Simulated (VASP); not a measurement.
Calculation: r2SCAN meta-GGA, VASP's PBE PAW potentials (set 64) (plane waves; VASP).

Input for VASP

### INCAR
```
SYSTEM=Pb
PREC=Accurate; ENCUT=480; LREAL=F
LASPH=T
EDIFF=1E-7; NELM=100; ALGO=Normal
LMAXMIX=4; LMIXTAU=T
ISMEAR=1; SIGMA=0.1
METAGGA=R2SCAN
ISIF=2
LWAVE=F; LCHARG=F
```

File KPOINTS:
```
Automatic mesh
0
Gamma
12 12 12
0 0 0
```

### POSCAR
```
Pb
1
    0.0000000000     2.4196158494     2.4196158494
    2.4944493293     0.0000000000     2.4196158494
    2.4944493293     2.4196158494     0.0000000000
Pb
1
Direct
  0.0000000000   0.0000000000   0.0000000000
```

POTCAR, in this order: Pb_d (PBE.64 set). Program: vasp_std.

The run wrote:

OUTCAR:
```
 ion  position               nearest neighbor table
   1  0.000  0.000  0.000-
  LATTYP: Found a body centered tetragonal cell.
 ALAT       =     3.4218535500
 C/A-ratio  =     1.4579521262
 Subroutine PRICEL returns:
 Original cell was already a primitive cell.
 Subroutine GETGRP returns: Found 16 space group operations
The static configuration has the point symmetry D_4h.
The dynamic configuration has the point symmetry D_4h.
 Subroutine INISYM returns: Found 16 space group operations
 Subroutine IBZKPT returns following result:
 Found    163 irreducible k-points:

 Following reciprocal coordinates:
            Coordinates               Weight
  0.000000  0.000000  0.000000      1.000000
  0.083333 -0.000000 -0.000000      8.000000
  0.166667 -0.000000 -0.000000      8.000000
  0.250000 -0.000000 -0.000000      8.000000
  0.333333 -0.000000 -0.000000      8.000000
  0.416667 -0.000000 -0.000000      8.000000
  0.500000 -0.000000 -0.000000      4.000000
  0.083333  0.083333  0.000000      4.000000
  0.166667  0.083333 -0.000000     16.000000
  0.250000  0.083333  0.000000     16.000000
  0.333333  0.083333 -0.000000     16.000000
  0.416667  0.083333 -0.000000     16.000000
  0.500000  0.083333 -0.000000     16.000000
 -0.416667  0.083333  0.000000     16.000000
 -0.333333  0.083333  0.000000     16.000000
 -0.250000  0.083333  0.000000     16.000000
 -0.166667  0.083333  0.000000     16.000000
 -0.083333  0.083333  0.000000      8.000000
  0.166667  0.166667  0.000000      4.000000
  0.250000  0.166667  0.000000     16.000000
  0.333333  0.166667 -0.000000     16.000000
  0.416667  0.166667 -0.000000     16.000000
  0.500000  0.166667 -0.000000     16.000000
 -0.416667  0.166667  0.000000     16.000000
...
```

File OSZICAR:
```
       N       E                     dE             d eps       ncg     rms          rms(c)
DAV:   1     0.480763463551E+02    0.48076E+02   -0.72165E+03  3625   0.145E+03
DAV:   2    -0.551357516842E+02   -0.10321E+03   -0.10123E+03  3676   0.327E+02
DAV:   3    -0.595948703279E+02   -0.44591E+01   -0.44318E+01  4187   0.803E+01
DAV:   4    -0.597012980842E+02   -0.10643E+00   -0.10636E+00  4346   0.136E+01
DAV:   5    -0.597060559554E+02   -0.47579E-02   -0.47577E-02  4547   0.255E+00    0.109E+00
DAV:   6    -0.560929610608E+02    0.36131E+01   -0.15360E+00  4159   0.300E+01    0.688E-01
DAV:   7    -0.562267188943E+02   -0.13376E+00   -0.82778E-02  4039   0.555E+00    0.335E-01
DAV:   8    -0.562211689272E+02    0.55500E-02   -0.71311E-02  3604   0.248E+00    0.123E-01
DAV:   9    -0.562416800635E+02   -0.20511E-01   -0.15983E-02  3874   0.204E+00    0.132E-01
DAV:  10    -0.562439463553E+02   -0.22663E-02   -0.10060E-03  4063   0.407E-01    0.105E-01
DAV:  11    -0.562458896254E+02   -0.19433E-02   -0.48526E-03  3880   0.111E+00    0.178E-02
DAV:  12    -0.562456887802E+02    0.20085E-03   -0.46282E-04  3664   0.278E-01    0.271E-02
DAV:  13    -0.562458957762E+02   -0.20700E-03   -0.13563E-04  4210   0.256E-01    0.706E-03
DAV:  14    -0.562459583789E+02   -0.62603E-04   -0.59956E-05  3664   0.842E-02    0.286E-03
DAV:  15    -0.562459573088E+02    0.10701E-05   -0.35380E-06  4183   0.191E-02    0.227E-03
DAV:  16    -0.562459573995E+02   -0.90716E-07   -0.21870E-07  3868   0.498E-03
   1 F= -.56245957E+02 E0= -.56245617E+02  d E =-.102258E-02
```

File OUTCAR:
```
------------------------ aborting loop because EDIFF is reached ----------------------------------------
  FORCE on cell =-STRESS in cart. coord.  units (eV):
  Direction    XX          YY          ZZ          XY          YZ          ZX
  --------------------------------------------------------------------------------------
  Total        0.8048944      0.5316142      0.5316142      0.0000000      0.0000000     -0.0000000
  in kB       44.1521636     29.1614861     29.1614861      0.0000000      0.0000000     -0.0000000
  external PRESSURE =      34.1583786 kB  Pullay stress =       0.0000000 kB
  volume of cell :       29.21
      direct lattice vectors                 reciprocal lattice vectors
     0.000000000  2.419615849  2.419615849    -0.200445042  0.206644373  0.206644373
     2.494449329  0.000000000  2.419615849     0.200445042 -0.206644373  0.206644373
     2.494449329  2.419615849  0.000000000     0.200445042  0.206644373 -0.206644373
 POSITION                                       TOTAL-FORCE (eV/Angst)
 -----------------------------------------------------------------------------------
      0.00000      0.00000      0.00000         0.000000      0.000000      0.000000
 -----------------------------------------------------------------------------------
    total drift:                               -0.000000     -0.000000      0.000000
  FREE ENERGIE OF THE ION-ELECTRON SYSTEM (eV)
  ---------------------------------------------------
  free  energy   TOTEN  =       -56.2459573995 eV

  energy  without entropy=      -56.2449348197  energy(sigma->0) =      -56.24561654
```
(Selected blocks of OUTCAR.)

The compound is Pb in the fcc structure. This cell was strained on purpose, by -3% along y and z. The larger compressive stress along x shouldn't be read as an elastic instability of fcc Pb: differences between the stress components of this soft metal depend strongly on k-mesh and smearing, and only one setting was run here.
